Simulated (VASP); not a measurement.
Data:

```
CELL_PARAMETERS angstrom
      4.37752     0.00000     0.00000
      0.00000     3.09538     0.00000
      0.00000     0.00000    24.27764
ATOMIC_POSITIONS crystal
  Al 0.00000 0.00000 0.65937
  Al 0.50000 0.50000 0.59562
  Al 0.00000 0.00000 0.53187
  Al 0.50000 0.50000 0.46813
  Al 0.00000 0.00000 0.40438
  Al 0.50000 0.50000 0.34063
  N  0.25000 0.00000 0.59562
  N  0.75000 0.50000 0.65937
  N  0.25000 0.00000 0.46813
  N  0.75000 0.50000 0.53187
  N  0.25000 0.00000 0.34063
  N  0.75000 0.50000 0.40438
```

All values below come from PBEsol GGA, VASP's PBE PAW potentials (set 64) (plane waves; VASP). Numerical set-up: PREC = Normal, EDIFF = 1E-5, 450 eV cut-off, 5×7×1 Γ-centred mesh, Gaussian smearing of 0.050 eV, potentials Al N.

### Question
The ions are relaxed. What does this cell relax into?

### Answer

```
CELL_PARAMETERS angstrom
      4.37752     0.00000     0.00000
      0.00000     3.09538     0.00000
      0.00000     0.00000    24.27764
ATOMIC_POSITIONS crystal
  Al 0.96273 0.00000 0.65116
  Al 0.50497 0.50000 0.59765
  Al 0.00545 0.00000 0.53124
  Al 0.50545 0.50000 0.46876
  Al 0.00497 0.00000 0.40235
  Al 0.46273 0.50000 0.34884
  N  0.25894 0.00000 0.59596
  N  0.76309 0.50000 0.65902
  N  0.25481 0.00000 0.46788
  N  0.75481 0.50000 0.53212
  N  0.26309 0.00000 0.34098
  N  0.75894 0.50000 0.40404
```

### Question
How much energy does the relaxation gain?

### Answer
The energy (σ→0) changes by -77.4 meV/atom, in 18 ionic steps.

The cell is a thin slab with vacuum, built from AlN (zinc blende, a metastable form; wurtzite is the usual one): (110) face.
